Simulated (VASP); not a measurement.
Enthalpies of CuCl started in several structure types, each of which keeps its space group, in meV/atom over the zinc blende form. Level of theory: PBEsol GGA, VASP's PBE PAW potentials (set 64) (plane waves; VASP 6.6.1).

```tsv
P (GPa)	zinc blende	wurtzite
0	0	1
5	0	0
10	0	-3
20	0	-34
30	0	-82
45	0	-169
```

### Question
Which of these two forms has the lower enthalpy at each pressure, and is the second still ordinary wurtzite at 45 GPa? Its cell goes from a = 3.72 Å, c = 6.19 Å at zero pressure to a = 2.91 Å, c = 6.82 Å at 45 GPa.

### Answer
At 0 and 5 GPa the two are level to within about 1 meV/atom, too close to rank or to place a crossing. From 10 GPa on the cell started as wurtzite is lower, clearly so from 20 GPa (static lattice, between these two forms alone). By then it is no longer ordinary wurtzite: it keeps the space group, but shrinks in the plane and stretches along c. The table doesn't give the stable high-pressure phase, as rock salt, which CuCl takes up under pressure, isn't in it.

Structures that changed their space group on the way, and pressures that one of them lacks, are left out.
